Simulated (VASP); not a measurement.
GaP (zinc blende) is relaxed at rising pressure, each step from the one before. Symmetry mostly holds the structure type, and other phases were not tried. The k-mesh is the same at every pressure.

Given:

```
GaP
1.0
    0.00000     2.69502     2.69502
    2.69502     0.00000     2.69502
    2.69502     2.69502     0.00000
Ga P
1 1
Direct
  0.00000   0.00000   0.00000
  0.25000   0.25000   0.25000
```

Method: LDA (Ceperley-Alder, Perdew-Zunger), VASP's LDA PAW potentials (set 64) (plane waves; VASP). Numerical set-up: 500 eV cut-off, 9×9×9 Γ-centred mesh, Gaussian smearing of 0.050 eV, potentials Ga_d P.

| P (GPa) | V (Å³/atom) | H − H(0) (eV/atom) | space group | k-mesh |
|---|---|---|---|---|
| 0 | 19.57 | 0.000 | F-43m | 9×9×9 |
| 5 | 18.66 | 0.597 | F-43m | 9×9×9 |
| 10 | 17.91 | 1.167 | F-43m | 9×9×9 |
| 20 | 16.75 | 2.247 | F-43m | 9×9×9 |
| 30 | 15.88 | 3.264 | F-43m | 9×9×9 |
| 45 | 14.89 | 4.703 | F-43m | 9×9×9 |

Pressures at which the relaxation failed are left out.
